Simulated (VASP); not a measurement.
A cell of Yb (fcc) near equilibrium:

```yaml
crystal:
  lattice:
    - [0.00000, 2.64044, 2.64044]
    - [2.64044, 0.00000, 2.64044]
    - [2.64044, 2.64044, 0.00000]
  atoms:
    - { symbol: Yb, position: [0.00000, 0.00000, 0.00000] }
```

The numbers are results of PBEsol GGA, VASP's PBE PAW potentials (set 64) (plane waves; VASP 6.6.1), not measurements.

The 4f electrons are frozen in the core of the lanthanide potential, so the levels of Yb's filled 4f shell are missing from the bands.

| run | ΔE (meV/atom) | σxx | σyy | σzz | largest shear component, with its sign (GPa) | largest force (eV/Å) | gap (eV) |
|---|---|---|---|---|---|---|---|
| as it is | 0.0 | -0.02 | -0.02 | -0.02 | 0.00 | 0.000 | 0.15 |
| after one change | 8.1 | -1.02 | -0.72 | -1.02 | 0.00 | 0.000 | 0.00 |
Stress is in GPa, positive when the cell is compressed; gaps are those on the 8×8×8 k-mesh, and 0.00 means metallic. Real fcc Yb is a metal with few carriers at ambient pressure. A mesh like this can miss the points where bands cross, so the 0.15 eV is no sign of a real gap.

Which change was made?
A) shear strain γ_yz = -1.0 %
B) uniaxial strain of +4.0 % along y
C) shear strain γ_yz = +1.0 %
D) biaxial strain of +3.0 % in the xz plane

D, biaxial strain of +3.0 % in the xz plane

The compound is Yb in the fcc structure.
